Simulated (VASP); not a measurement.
KGaH6, 8 atoms in the cell. The structure is cubic, space group Pm-3 (No. 200). Conventional cell: a = 5.003 Å, b = 5.003 Å, c = 5.003 Å, α = 90.00°, β = 90.00°, γ = 90.00°. K (site symmetry m-3) has 12 H at 2.53 Å as nearest neighbours. Ga (site symmetry m-3) has 12 H at 3.27 Å as nearest neighbours. H (site symmetry mm2) has 1 H at 0.78 Å as nearest neighbours. The cell was built by a generator and needn't be a form met in nature. The cell isn't the ideal one: species swapped into the Nb6PdRh type (Pm-3, No. 200).

* Program: VASP 6.6.1
* Task: single point
* Functional: PBE
* Potentials or basis: VASP PAW PBE potentials, release 64 (K_sv, Ga_d, H)
* Cutoff: 520 eV
* k mesh: 4 × 4 × 4
* Occupations: gaussian, width 0.1 eV
* Spin: no spin polarisation
* Dipole correction: no
* Further INCAR settings: ALGO = Normal; EDIFF = 1e-07; NBANDS = 24

Potentials or basis: VASP PAW PBE potentials, release 64 (K_sv, Ga_d, H).

Command:

```bash
$ cat potpaw_PBE.64/K_sv/POTCAR potpaw_PBE.64/Ga_d/POTCAR potpaw_PBE.64/H/POTCAR > POTCAR
$ mpirun -np 1 vasp_std > vasp.out
```

Hardware: 1 thread of Intel(R) Xeon(R) 6975P-C (Granite Rapids), with other jobs on the host.

Problem. How long does it take, and how much memory?

Solution. It took 18 s on 1 thread of Intel(R) Xeon(R) 6975P-C (Granite Rapids), with other jobs on the host, peak memory 0.26 GiB. Counts: scf iterations 15, k points 11.
